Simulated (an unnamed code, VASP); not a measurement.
# Rh16N (Rh(100)): VASP beside the unnamed code, part 2 of 2

Aim: how closely do two programs agree when they are given the same cell, functional and k mesh?

VASP 6.6.1 and the unnamed code.

So far: The structure; the unnamed code: single point, RPBE.

**3. VASP: single point, RPBE**

Level of this step: RPBE, no spin polarisation; plane waves and PAW (Rh, N) (VASP).

The same cell, functional, mesh and smearing now go to VASP, with its own data sets and cutoff.

Lines of VASP's logs that name or quote its potential files are left out.

INCAR

```
SYSTEM = Rh16N
PREC = Normal
ENCUT = 440
EDIFF = 1E-06
NELM = 120
ISMEAR = 1
SIGMA = 0.15
LREAL = Auto
ALGO = Fast
GGA = RP
NBANDS = 92
LASPH = .TRUE.
LORBIT = 11
LWAVE = .FALSE.
LCHARG = .FALSE.
KPAR = 2
NCORE = 2
IDIPOL = 3
LDIPOL = .TRUE.
DIPOL = 0.5 0.5 0.512
LVHAR = .TRUE.
LVACPOTAV = .TRUE.
NEDOS = 1500
```

POSCAR

```
Rh16N
1.0
    5.4415035991      0.0000000000      0.0000000000
    0.0000000000      5.4415035991      0.0000000000
    0.0000000000      0.0000000000     20.7715861422
Rh N
16 1
Selective dynamics
Direct
    0.2500000000      0.2500000000      0.3610701600  F F F
    0.7500000000      0.2500000000      0.3610701600  F F F
    0.2500000000      0.7500000000      0.3610701600  F F F
    0.7500000000      0.7500000000      0.3610701600  F F F
    0.0000000000      0.0000000000      0.4536900500  F F F
    0.5000000000      0.0000000000      0.4536900500  F F F
    0.0000000000      0.5000000000      0.4536900500  F F F
    0.5000000000      0.5000000000      0.4536900500  F F F
    0.2500000000      0.2529738186      0.5453653605  T T T
    0.7500000000      0.2455027754      0.5459748106  T T T
    0.2500000000      0.7470261814      0.5453653605  T T T
    0.7500000000      0.7544972246      0.5459748106  T T T
    0.9941953443      0.0000000000      0.6441401318  T T T
    0.5058046557      0.0000000000      0.6441401318  T T T
    0.9964080193      0.5000000000      0.6335657543  T T T
    0.5035919807      0.5000000000      0.6335657543  T T T
    0.2500000000      0.0000000000      0.6997353700  T T T
```

KPOINTS

```
Automatic mesh
0
Gamma
4 4 1
0 0 0
```

PAW data sets: Rh and N (PBE family, release 64).

On the command line:

```sh
$ mpirun -np 4 vasp_std
```

Numbers of over 12 decimals in the logs are rounded to 6 here.

Log:

```text
[banner, memory and clock lines left out]
running    4 mpi-ranks, on    1 nodes
 distrk:  each k-point on    2 cores,    2 groups
 distr:  one band on    2 cores,    1 groups

 POSCAR found type information on POSCAR RhN
 POSCAR found :  2 types and      17 ions
|                                                                             |
|               ----> ADVICE to this user running VASP <----                  |
|                                                                             |
|     You enforced a specific xc type in the INCAR file but a different       |
|     [... a line on the potential file left out ...]
|     I HOPE YOU KNOW WHAT YOU ARE DOING!                                     |
|                                                                             |

 LDA part: xc-table for (Slater+PW92), standard interpolation
 POSCAR, INCAR and KPOINTS ok, starting setup
 FFT: planning ... GRIDC
 FFT: planning ... GRID_SOFT
 FFT: planning ... GRID
 WAVECAR not read
 entering main loop
       N       E                     dE             d eps       ncg     rms          rms(c)
DAV:   1     0.880590573937E+03    0.88059E+03   -0.60890E+04  1656   0.122E+03
DAV:   2    -0.483134032285E+02   -0.92890E+03   -0.87490E+03  1808   0.282E+02
DAV:   3    -0.110067911746E+03   -0.61755E+02   -0.56030E+02  2304   0.638E+01
DAV:   4    -0.113976728657E+03   -0.39088E+01   -0.36786E+01  2208   0.147E+01
DAV:   5    -0.114117288577E+03   -0.14056E+00   -0.13823E+00  2296   0.282E+00    0.383E+01
RMM:   6    -0.109015242499E+03    0.51020E+01   -0.30000E+01  1679   0.182E+01    0.187E+01
RMM:   7    -0.125598994767E+03   -0.16584E+02   -0.30297E+01  1836   0.141E+01    0.369E+01
RMM:   8    -0.137439969844E+03   -0.11841E+02   -0.30084E+01  1979   0.129E+01    0.431E+01
RMM:   9    -0.108852748925E+03    0.28587E+02   -0.92697E+00  1743   0.770E+00    0.162E+01
RMM:  10    -0.107060994226E+03    0.17918E+01   -0.57919E+00  1722   0.730E+00    0.102E+01
RMM:  11    -0.106297394634E+03    0.76360E+00   -0.14883E+00  1780   0.351E+00    0.532E+00
RMM:  12    -0.106046606094E+03    0.25079E+00   -0.64528E-01  1886   0.195E+00    0.245E+00
RMM:  13    -0.106041774572E+03    0.48315E-02   -0.16055E-01  1850   0.104E+00    0.194E+00
RMM:  14    -0.106015690599E+03    0.26084E-01   -0.90173E-02  1825   0.824E-01    0.139E+00
[...]
RMM:  25    -0.105993928731E+03   -0.11572E-03   -0.32601E-05  1788   0.915E-03    0.798E-03
RMM:  26    -0.105994011702E+03   -0.82971E-04   -0.14702E-05  1550   0.613E-03    0.678E-03
RMM:  27    -0.105994093116E+03   -0.81414E-04   -0.44728E-06  1255   0.406E-03    0.588E-03
RMM:  28    -0.105994173932E+03   -0.80816E-04   -0.44375E-06  1198   0.345E-03    0.308E-03
RMM:  29    -0.105994203529E+03   -0.29597E-04   -0.20456E-06  1079   0.238E-03    0.198E-03
RMM:  30    -0.105994210063E+03   -0.65339E-05   -0.64434E-07   773   0.135E-03    0.976E-04
RMM:  31    -0.105994212287E+03   -0.22237E-05   -0.29940E-07   596   0.104E-03    0.567E-04
RMM:  32    -0.105994212879E+03   -0.59199E-06   -0.13990E-07   418   0.847E-04
|                                                                             |
|           W    W    AA    RRRRR   N    N  II  N    N   GGGG   !!!           |
|           W    W   A  A   R    R  NN   N  II  NN   N  G    G  !!!           |
|           W    W  A    A  R    R  N N  N  II  N N  N  G       !!!           |
|           W WW W  AAAAAA  RRRRR   N  N N  II  N  N N  G  GGG   !            |
|           WW  WW  A    A  R   R   N   NN  II  N   NN  G    G                |
|           W    W  A    A  R    R  N    N  II  N    N   GGGG   !!!           |
|                                                                             |
|     Did not find any points to average over, which means that no vacuum     |
|     field-free region was found. Please increase the size of  your cell     |
|     in the dimension of the dipole correction to obtain accurate            |
|     workfunction values.                                                    |
|                                                                             |

   1 F= -.10599421E+03 E0= -.10598910E+03  d E =-.153361E-01
```

OUTCAR, selected parts (step 3):

```text
ion  position               nearest neighbor table
   1  0.250  0.250  0.361-   5 2.72   6 2.72   7 2.72   8 2.72   2 2.72   3 2.72   3 2.72   2 2.72

  LATTYP: Found a simple tetragonal cell.
 ALAT       =     5.4415035991
 C/A-ratio  =     3.8172511998

 Subroutine GETGRP returns: Found  4 space group operations
 (whereof  2 operations were pure point group operations)

The static configuration has the point symmetry C_1h.
 The point group associated with its full space group is C_2v.

 Found      9 irreducible k-points:

   k-points           NKPTS =      9   k-points in BZ     NKDIM =      9   number of bands    NBANDS=     92

   dimension x,y,z NGX =    28 NGY =   28 NGZ =  108
   dimension x,y,z NGXF=    56 NGYF=   56 NGZF=  216

   ENCUT  =  440.0 eV  32.34 Ry    5.69 a.u.   9.31  9.31 35.53*2*pi/ulx,y,z

   NELECT =     149.0000    total number of electrons

 k-points in reciprocal lattice and weights: Automatic mesh
   0.00000000  0.00000000  0.00000000       0.062
   0.25000000  0.00000000  0.00000000       0.125
   0.00000000  0.25000000  0.00000000       0.125
   0.50000000  0.00000000  0.00000000       0.062
   0.00000000  0.50000000  0.00000000       0.062
   0.25000000  0.25000000  0.00000000       0.250
   0.50000000  0.25000000  0.00000000       0.125
  -0.25000000  0.50000000  0.00000000       0.125
   0.50000000  0.50000000  0.00000000       0.062

 dipolmoment           0.000000      0.000000      0.084076 electrons x Angstroem

 average (electrostatic) potential at core
       1 -71.8886       2 -71.8829       3 -71.8886       4 -71.8829       5 -72.5642
       6 -72.5642       7 -72.5868       8 -72.5868       9 -72.5533      10 -72.5674
      11 -72.5533      12 -72.5674      13 -72.5404      14 -72.5404      15 -71.9299
      16 -71.9299      17 -69.1070

 E-fermi :   1.0728

 k-point     1 :       0.0000    0.0000    0.0000
  band No.  band energies     occupation
    ...
     66       0.7932      2.02420
     67       0.8642      2.06425
     68       0.8908      2.07087
     69       0.9750      1.88373
     70       1.0640      1.09907
     71       1.1623      0.16242
     72       1.2973     -0.05557
     73       1.3023     -0.05253
     74       1.3190     -0.04231
     75       1.4267     -0.00423
    ...

 k-point     2 :       0.2500    0.0000    0.0000
  band No.  band energies     occupation
    ...
     70       1.0009      1.71644
     71       1.0121      1.62646
     72       1.0199      1.55710
     73       1.0602      1.14110
     74       1.1136      0.55754
     75       1.1388      0.32861
     76       1.3387     -0.03096
     77       1.3934     -0.00999
     78       1.4439     -0.00259
     79       1.4446     -0.00254
    ...

 k-point     3 :       0.0000    0.2500    0.0000
  band No.  band energies     occupation
    ...
     69       0.9139      2.06040
     70       0.9748      1.88485
     71       0.9912      1.78634
     72       1.0213      1.54473
     73       1.0283      1.47840
     74       1.2023     -0.00922
     75       1.2992     -0.05441
     76       1.3074     -0.04943
     77       1.4034     -0.00782
     78       1.4184     -0.00530
    ...

  Total       -9.0690958     -8.0520619     -3.3393979      0.0000000      0.0000000      0.0000000
  in kB      -23.6247419    -20.9753966     -8.6990385      0.0000000      0.0000000      0.0000000
  external PRESSURE =     -17.7663923 kB  Pullay stress =       0.0000000 kB

  energy-cutoff  :      440.00
  volume of cell :      615.05
      direct lattice vectors                 reciprocal lattice vectors
     5.441503599  0.000000000  0.000000000     0.183772735  0.000000000  0.000000000
     0.000000000  5.441503599  0.000000000     0.000000000  0.183772735  0.000000000
     0.000000000  0.000000000 20.771586142     0.000000000  0.000000000  0.048142688

 POSITION                                       TOTAL-FORCE (eV/Angst)
 -----------------------------------------------------------------------------------
      1.36038      1.36038      7.50000         0.000000      0.000521      0.439893
      4.08113      1.36038      7.50000         0.000000      0.011904      0.451360
      1.36038      4.08113      7.50000         0.000000     -0.000521      0.439893
      4.08113      4.08113      7.50000         0.000000     -0.011904      0.451360
      0.00000      0.00000      9.42386         0.016608      0.000000     -0.307186
      2.72075      0.00000      9.42386        -0.016608      0.000000     -0.307186
      0.00000      2.72075      9.42386        -0.007471      0.000000     -0.648074
      2.72075      2.72075      9.42386         0.007471      0.000000     -0.648074
      1.36038      1.37656     11.32810         0.000000     -0.017686      0.014513
      4.08113      1.33590     11.34076         0.000000     -0.003456      0.017629
      1.36038      4.06495     11.32810         0.000000      0.017686      0.014513
      4.08113      4.10560     11.34076         0.000000      0.003456      0.017629
      5.40992      0.00000     13.37981         0.001504      0.000000      0.028309
      2.75234      0.00000     13.37981        -0.001504      0.000000      0.028309
      5.42196      2.72075     13.16017         0.013877      0.000000      0.006688
      2.74030      2.72075     13.16017        -0.013877      0.000000      0.006688
      1.36038      0.00000     14.53461         0.000000      0.000000     -0.006263
 -----------------------------------------------------------------------------------
    total drift:                                0.000000      0.000000      0.025124

  FREE ENERGIE OF THE ION-ELECTRON SYSTEM (eV)
  ---------------------------------------------------
  free  energy   TOTEN  =      -105.9942128787 eV

  energy  without entropy=     -105.9788767475  energy(sigma->0) =     -105.98910083

 vacuum level on the upper side and lower side of the slab         6.448         5.934

 total charge
# of ion       s       p       d       tot
------------------------------------------
    1        0.445   0.345   7.370   8.160
    2        0.444   0.343   7.374   8.162
    3        0.445   0.345   7.370   8.160
    4        0.444   0.343   7.374   8.162
    5        0.494   0.541   7.321   8.355
    6        0.494   0.541   7.321   8.355
    7        0.488   0.539   7.318   8.345
    8        0.488   0.539   7.318   8.345
    9        0.488   0.536   7.332   8.356
   10        0.501   0.547   7.336   8.383
   11        0.488   0.536   7.332   8.356
   12        0.501   0.547   7.336   8.383
   13        0.509   0.559   7.442   8.511
   14        0.509   0.559   7.442   8.511
   15        0.453   0.365   7.412   8.230
   16        0.453   0.365   7.412   8.230
   17        1.342   2.212   0.000   3.554
--------------------------------------------------
tot          8.986   9.760 117.809 136.554

[... 3 further parts left out ...]
```

This run has no spin polarisation, although Rh can carry a moment. Its electron count is odd, so without a moment it is a metal by construction.

**4. Side by side**

Known differences besides the PAW data sets themselves: the data sets hold 277 valence electrons in the unnamed code (default PAW (the set named soft_2) files) and 149 in VASP; the cutoff is 420 eV in the unnamed code and 440 eV in VASP (PREC = Normal, projectors in real space); the unnamed code makes its cores anew for this functional, VASP keeps those of its PBE data sets. Total energies have different zeros and are not compared.

Compared:

| quantity | unnamed code | VASP | difference |
| --- | --- | --- | --- |
| work function, lower of the two faces (eV) | 4.87 | 4.86 | 0.00 |
| work function, higher of the two faces (eV) | 5.37 | 5.38 | 0.00 |

Forces on 10 of the 17 atoms, picked by the larger force of the two programs (eV/Å; atoms numbered as in POSCAR):

| atom | unnamed code x, y, z | VASP x, y, z |
| --- | --- | --- |
| Rh1 | 0.000, 0.000, 0.397 | 0.000, 0.001, 0.440 |
| Rh2 | 0.000, 0.012, 0.408 | 0.000, 0.012, 0.451 |
| Rh3 | 0.000, 0.000, 0.397 | 0.000, -0.001, 0.440 |
| Rh4 | 0.000, -0.012, 0.408 | 0.000, -0.012, 0.451 |
| Rh5 | 0.019, 0.000, -0.310 | 0.017, 0.000, -0.307 |
| Rh6 | -0.019, 0.000, -0.310 | -0.017, 0.000, -0.307 |
| Rh7 | -0.013, 0.000, -0.650 | -0.007, 0.000, -0.648 |
| Rh8 | 0.013, 0.000, -0.650 | 0.007, 0.000, -0.648 |
| Rh13 | 0.128, 0.000, 0.153 | 0.002, 0.000, 0.028 |
| Rh14 | -0.128, 0.000, 0.153 | -0.002, 0.000, 0.028 |

The forces differ by 45 meV/Å r.m.s., which is 23.7 % of the r.m.s. force of 0.19 eV/Å (both taken over all components, held atoms included).

**5. Further runs**

The difference is large enough to ask for its cause, so further runs change the set-up of one program at a time, as the table lists.

| run | r.m.s. force difference (meV/Å) |
| --- | --- |
| as above | 45 |
| cores kept as stored, as VASP does | 46 |
| unnamed code's larger PAW set (cutoff 900 eV) | 40 |
| norm-conserving potentials (cutoff 1240 eV) | 43 |

Wall times of the further runs, in the table's order: the unnamed code 31 s, the unnamed code 75 s and the unnamed code 1.7 min, on 8 threads of Arm Neoverse N1, shared host.

**6. What came out**

- r.m.s. force difference (single point, RPBE): 45 meV/Å

The r.m.s. force difference is 45 meV/Å (single point, RPBE), beyond the 12 meV/Å picked in this series as the mark of a large difference. For single point, RPBE: no further run halves the r.m.s. force difference; only the unnamed code's side was varied, and the unnamed code's runs with other potentials lie closer to each other than to VASP, which for this quantity points to VASP's side; this was not tested here. How closely two codes agree says nothing of how well the functional describes the real material.

[Lines on the potential files, build, host, timing and source positions are cut from VASP's logs without a mark.]

[Logs are printed without paths, hosts, clocks, repeated set-up lines and the standing remarks that a program may print on its own settings, such as how far it seeks lower states.]

[Hosts, paths, dates, database ids (printed as entryN), source tags and the programs' standing remarks are cut or masked in the printed files.]
